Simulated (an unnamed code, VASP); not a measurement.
# WS2: VASP beside the unnamed code, part 2 of 2

Aim: how closely do two programs agree when they are given the same cell, functional and k mesh? The structure shown is the start of the unnamed-code relaxation below; VASP solves that cell, so the two are compared at the walk's first step.

VASP 6.6.1 and the unnamed code.

So far. Step 3 (VASP: single point, PBEsol, start cell, pair 1): The run ends at a pressure of -2.00 GPa, with forces up to 0.24 eV/Å.

## (7) VASP: single point, PBEsol, start cell, pair 2

Level of this step: PBEsol, no spin polarisation; plane waves and PAW (W, S) (VASP).

The same cell, functional and mesh now go to VASP, with its own data sets.

Contents of INCAR:

```
SYSTEM = WS2
PREC = Accurate
ENCUT = 520
EDIFF = 1E-06
NELM = 120
ISMEAR = 0
SIGMA = 0.01
LREAL = .FALSE.
ALGO = Normal
GGA = PS
NBANDS = 15
LASPH = .TRUE.
LORBIT = 11
LWAVE = .FALSE.
LCHARG = .FALSE.
ISIF = 2
LDIPOL = .TRUE.
IDIPOL = 3
DIPOL = 0.5 0.5 0.333
LVHAR = .TRUE.
GGA_COMPAT = .FALSE.
EFERMI = MIDGAP
NELMDL = -8
KPAR = 2
```

Contents of POSCAR:

```
WS2
1.0
    3.0829297710      0.0000000000      0.0000000000
   -1.5414648855      2.7243831631      0.0000000000
    0.0000000000      0.0000000000     30.0000000000
W S
1 2
Direct
    0.3337401333      0.6674802666      0.3333333333
    0.6664631856      0.3329263711      0.3857548999
    0.6664631856      0.3329263711      0.2809117666
```

Contents of KPOINTS:

```
Automatic mesh
0
Gamma
12 12 1
0 0 0
```

Potentials, in the order of the species: W and S (PBE family, release 64).

Launch:

```bash
$ mpirun -np 2 vasp_std
```

Numbers of over 12 decimals in the logs are rounded to 6 here.

Log:

```text
[banner, memory and clock lines left out]
running    2 mpi-ranks, on    1 nodes
[...]
[... a notice as in an earlier step ...]

 LDA part: xc-table for (Slater+PW92), standard interpolation
 POSCAR, INCAR and KPOINTS ok, starting setup
[...]
entering main loop
       N       E                     dE             d eps       ncg     rms          rms(c)
DAV:   1     0.140747057606E+03    0.14075E+03   -0.58131E+03  1290   0.853E+02
DAV:   2    -0.840859085941E+01   -0.14916E+03   -0.13741E+03  2212   0.164E+02
DAV:   3    -0.262344226143E+02   -0.17826E+02   -0.17673E+02  1815   0.729E+01
DAV:   4    -0.265920237702E+02   -0.35760E+00   -0.35554E+00  1740   0.128E+01
[...]
DAV:  24    -0.252925651588E+02   -0.33646E-05   -0.10851E-07  1401   0.824E-04    0.406E-04
DAV:  25    -0.252925668847E+02   -0.17259E-05   -0.29980E-08  1345   0.558E-04    0.354E-04
DAV:  26    -0.252925675887E+02   -0.70404E-06   -0.91091E-09  1387   0.354E-04
   1 F= -.25292568E+02 E0= -.25292568E+02  d E =0.000000E+00
```

Hardware: 2 MPI ranks of AMD EPYC 9R45 (Zen 5), shared host.

From OUTCAR (step 7):

```text
  Total        1.7844545      0.3034526      0.3175103      0.0000000      0.0000000      0.0000000
  in kB       11.3465281      1.9295160      2.0189025      0.0000000      0.0000000      0.0000000
  external PRESSURE =       5.0983155 kB  Pullay stress =       0.0000000 kB

 POSITION                                       TOTAL-FORCE (eV/Angst)
 -----------------------------------------------------------------------------------
     -0.00000      1.81847     10.00000        -0.000000      0.081642     -0.000000
      1.54146      0.90702     11.57265         0.000000     -0.040821      0.109036
      1.54146      0.90702      8.42735         0.000000     -0.040821     -0.109036
 -----------------------------------------------------------------------------------
    total drift:                               -0.000000      0.000240     -0.000003

  FREE ENERGIE OF THE ION-ELECTRON SYSTEM (eV)
  ---------------------------------------------------
  free  energy   TOTEN  =       -25.2925675887 eV

  energy  without entropy=      -25.2925675887  energy(sigma->0) =      -25.29256759

[... 3 further parts left out ...]
[key lines of the parts left out:]
E-fermi :  -2.2991
```

The run ends at a pressure of 0.51 GPa, with forces up to 0.12 eV/Å.

## (8) Side by side

What differs besides the data sets and the points named for the pairs above, as far as they apply: the data sets hold 26 valence electrons in the unnamed code (on its PAW soft_1 files) and 18 in VASP. Total energies have different zeros and are not compared.

Forces (eV/Å; atoms numbered as in POSCAR):

| atom | unnamed code x, y, z | VASP x, y, z |
| --- | --- | --- |
| W1 | 0.000, 0.078, 0.000 | 0.000, 0.082, 0.000 |
| S2 | 0.000, -0.039, 0.122 | 0.000, -0.041, 0.109 |
| S3 | 0.000, -0.039, -0.122 | 0.000, -0.041, -0.109 |

The forces differ by 6.1 meV/Å r.m.s., which is 10.0 % of the r.m.s. force of 0.061 eV/Å (both taken over all components). Where the cell holds vacuum, a pressure given here is an average over it and none of the material.

## (9) the unnamed code: relaxation, PBEsol

The two programs are compared at the cell with which this relaxation starts, whose forces are those of its first step.

The structure compared here is the start of the unnamed-code relaxation; VASP solves that cell, so the two are compared at the walk's first step.

Contents of input.yaml:

```yaml
crystal:
  lattice:
    - [3.1143882381, 0.0, 0.0]
    - [-1.5571941191, 2.7243831631, 0.0]
    - [0.0, 0.0, 30.0]
  atoms:
    - { symbol: W, position: [0.3333333333, 0.6666666667, 0.3333333333] }
    - { symbol: S, position: [0.6666666667, 0.3333333333, 0.3855621539] }
    - { symbol: S, position: [0.6666666667, 0.3333333333, 0.2811045128] }
  periodic: [true, true, false]
kpoints:
  mp_grid: { grid: [12, 12, 1] }
hamiltonian:
  xc: pbesol
  pseudopotentials: { kind: paw, paw: { folder: soft_1 }, xc_functional: pbe }
scf:
  occupations: { method: fixed }
output:
  forces: true
  stress: true
  eigenvalues: true
relax:
  adjacent_minimum: "off"
  f_tol: 0.001
  max_steps: 60
```

Launch:

```bash
$ dft run input.yaml --threads 4 --pin off --max-ram 16384MiB --backend cpu --events-out ev --progress --plain --runs-dir out
```

Log:

```text
[...]
Crystal: 3 atoms, lattice volume = 254.544 Å³
Basis set: ecut = 420 eV, 4929 PW (Γ), exchange–correlation on 48×48×432 points (8 copies of the dense FFT grid, shifted against one another)
Bands: 17, of which v1, the nominal top of the filled ones, is band 13 counted from 1 (12 counted from 0)
Symmetry: 4 space group operations
[...]
--- Relaxed structure (4 steps of the walk, 4 accepted, 0 SCFs on fresh bases) ---
  F+E_penalty+E_count = -12030.06573887 eV   max|allowed force component| = 6.076e-5 eV/Å
  cell:  # Å, volume = 254.5436 Å³
    - [3.1143882381, 2.8578761490787585e-11, 0.0]
    - [-1.557194119075, 2.724383, 0.0]
    - [0.0, 0.0, 30.0]
  atoms:
    - { symbol: W, position: [0.333740, 0.667480, 0.333333] }
    - { symbol: S, position: [0.666463, 0.332927, 0.385755] }
    - { symbol: S, position: [0.666463, 0.332927, 0.280912] }
[key lines of the parts left out:]
SCF converged after 5 iterations
Free energy (F): -12030.065739 eV
Fermi energy:    -5.715658 eV
P = ½ c Tr σ = 0.9607 N/m
```

Elapsed: 20 s, on 4 threads of Arm Neoverse V2, shared host; peak memory 0.61 GiB.

## (10) VASP: single point, PBEsol, start cell, pair 3

The same cell, functional and mesh now go to VASP, with its own data sets.

INCAR is that of step 7.

Contents of POSCAR:

```
WS2
1.0
    3.1143882381      0.0000000000      0.0000000000
   -1.5571941191      2.7243831631      0.0000000000
    0.0000000000      0.0000000000     30.0000000000
W S
1 2
Direct
    0.3333332522      0.6666665044      0.3333333333
    0.6666667178      0.3333334357      0.3855621666
    0.6666667178      0.3333334357      0.2811044999
```

KPOINTS is that of step 7.

Launch:

```bash
$ mpirun -np 2 vasp_std
```

Log:

```text
[... set-up lines as in an earlier step ...]
 entering main loop
       N       E                     dE             d eps       ncg     rms          rms(c)
DAV:   1     0.139629250867E+03    0.13963E+03   -0.57675E+03  1290   0.849E+02
DAV:   2    -0.840556593925E+01   -0.14803E+03   -0.13577E+03  2198   0.163E+02
DAV:   3    -0.262599774903E+02   -0.17854E+02   -0.17721E+02  1801   0.723E+01
DAV:   4    -0.266211374188E+02   -0.36116E+00   -0.35903E+00  1740   0.128E+01
[...]
DAV:  24    -0.253047319197E+02   -0.32294E-05   -0.10113E-07  1401   0.825E-04    0.142E-04
DAV:  25    -0.253047339182E+02   -0.19985E-05   -0.40448E-08  1303   0.512E-04    0.691E-05
DAV:  26    -0.253047345726E+02   -0.65439E-06   -0.11448E-08  1401   0.296E-04
   1 F= -.25304735E+02 E0= -.25304735E+02  d E =0.000000E+00
```

From OUTCAR (step 10):

```text
  Total        0.8704415      0.1340716      0.3012514     -0.0000000      0.0000000      0.0000000
  in kB        5.4788317      0.8438886      1.8961710     -0.0000000      0.0000000      0.0000000
  external PRESSURE =       2.7396305 kB  Pullay stress =       0.0000000 kB

 POSITION                                       TOTAL-FORCE (eV/Angst)
 -----------------------------------------------------------------------------------
     -0.00000      1.81625     10.00000        -0.000000      0.078407      0.000000
      1.55719      0.90813     11.56686         0.000000     -0.039203      0.104216
      1.55719      0.90813      8.43313         0.000000     -0.039203     -0.104216
 -----------------------------------------------------------------------------------
    total drift:                                0.000000     -0.000021     -0.000000

  FREE ENERGIE OF THE ION-ELECTRON SYSTEM (eV)
  ---------------------------------------------------
  free  energy   TOTEN  =       -25.3047345726 eV

  energy  without entropy=      -25.3047345726  energy(sigma->0) =      -25.30473457

[... 1 part as in an earlier step ...]

[... 2 further parts left out ...]
[key lines of the parts left out:]
E-fermi :  -2.3297
```

The run ends at a pressure of 0.27 GPa, with forces up to 0.11 eV/Å.

## (11) Comparison

What differs besides the data sets and the points named for the pairs above, as far as they apply: the data sets hold 26 valence electrons in the unnamed code (on its PAW soft_1 files) and 18 in VASP. Total energies have different zeros and are not compared.

Forces (eV/Å; atoms numbered as in POSCAR):

| atom | unnamed code x, y, z | VASP x, y, z |
| --- | --- | --- |
| W1 | 0.000, 0.076, 0.000 | 0.000, 0.078, 0.000 |
| S2 | 0.000, -0.038, 0.120 | 0.000, -0.039, 0.104 |
| S3 | 0.000, -0.038, -0.120 | 0.000, -0.039, -0.104 |

The forces differ by 7.6 meV/Å r.m.s., which is 12.9 % of the r.m.s. force of 0.059 eV/Å (both taken over all components). Where the cell holds vacuum, a pressure given here is an average over it and none of the material.

## (12) Outcome

- r.m.s. force difference (single point, PBEsol, start cell, pair 1): 22 meV/Å
- r.m.s. force difference (single point, PBEsol, start cell, pair 2): 6.1 meV/Å
- r.m.s. force difference (single point, PBEsol, start cell, pair 3): 7.6 meV/Å

What this shows: The r.m.s. force difference is 22 meV/Å (single point, PBEsol, start cell, pair 1), beyond the 12 meV/Å picked in this series as the mark of a large difference. The data sets hold unlike numbers of valence electrons (26 in the unnamed code and 18 in VASP), so part of the differences may come from the potentials. Single point, PBEsol, start cell, pair 1, VASP with the data sets W_sv and S and a cutoff of 400 eV: r.m.s. force difference goes from 22 to 9.1 meV/Å. 13 further pairs of this series are not shown here. How closely two codes agree says nothing of how well the functional describes the real material.

[Lines on the potential files, build, host, timing and source positions are cut from VASP's logs without a mark.]

[Logs are printed without paths, hosts, clocks, repeated set-up lines and the standing remarks that a program may print on its own settings, such as how far it seeks lower states.]

[Hosts, paths, dates, database ids (printed as entryN), source tags and the programs' standing remarks are cut or masked in the printed files.]

[VASP runs that did not converge can be left out without a line of their own.]
